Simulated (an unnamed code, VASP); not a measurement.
CaCl2 in VASP and in the unnamed code

```
Ca Cl
1.0
     3.88751    0.00000    0.00000
    -1.94375    3.36668    0.00000
     0.00000    0.00000   32.00000
Ca Cl
1 2
Direct
  0.00000 0.00000 0.50000
  0.33333 0.66667 0.55057
  0.33333 0.66667 0.44943
```

The cell was built by a generator and needn't be a form met in nature.

Alike in both runs: functional PBE; dispersion D3(BJ); k mesh 9 × 9 × 1; occupations gaussian, width 0.02 eV; no spin polarisation.

The unnamed code relaxed the structure, and its values are those at the end. VASP's run is a single point on that final structure, the one shown.

```csv
,VASP,unnamed code
version,VASP 6.6.1,unnamed code
potentials or method,"VASP PAW PBE potentials, release 64 (Ca_sv, Cl)","scalar-relativistic, plane waves, PAW"
plane-wave cutoff (eV),520,420
valence electrons in the cell,24,24
```

```tsv
	VASP	unnamed code	unnamed code less VASP
gap on the k mesh at the Fermi level (eV)	4.84	4.83	-0.011
least direct gap on the mesh (eV)	4.85	4.84	-0.011
rms of the force components (eV/Å)	0.010	0.000	-0.0096
```

Expect the measured gap to be larger: semilocal functionals such as PBE lack the derivative discontinuity.
